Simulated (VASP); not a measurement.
VASP input:

### KPOINTS
```
Automatic mesh
0
Gamma
5 5 5
0 0 0
```

**INCAR**
```
SYSTEM = KBr
PREC = Accurate
ENCUT = 400
EDIFF = 1E-6
NELM = 100
ALGO = Normal
LREAL = .FALSE.
LASPH = .TRUE.
ISMEAR = 0
SIGMA = 0.05
GGA = PE
LMAXMIX = 4
LWAVE = .FALSE.
LCHARG = .FALSE.
ISIF = 2
IBRON = 2
NSW = 10
POTIM = 0.5
ISYM = 0
```

### POSCAR
```
KBr
1
    0.0000000000     3.3000000000     3.3000000000
    3.3000000000     0.0000000000     3.3000000000
    3.3000000000     3.3000000000     0.0000000000
K Br
1 1
Direct
 -0.0106060606   0.0106060606   0.0257575758
  0.5000000000   0.5000000000   0.5000000000
```

POTCAR, in this order: K_sv Br (PBE.64 set). Program: vasp_std.

The run wrote:

Task: The run ends quietly. Is anything wrong with it?

Result: The cause: IBRION is misspelt, so VASP ignores the line and takes its default. The run ends without an error. Against the sound run, the energy per atom (σ→0) rises by 0.005 eV/atom; the pressure rises by 0.10 GPa. To mend it, set IBRION = 2, set NSW = 40, set EDIFFG = -0.01, remove IBRON, remove POTIM, remove ISYM.

The mended run (PBE GGA, plane waves, VASP's PBE PAW potentials (set 64)) converges, and its OSZICAR ends with
```
   5 F= -.62146668E+01 E0= -.62146668E+01  d E =-.106885E-01
```

The compound is KBr in the rock salt structure. The cell was not relaxed at this level, atoms are displaced from their ideal sites.
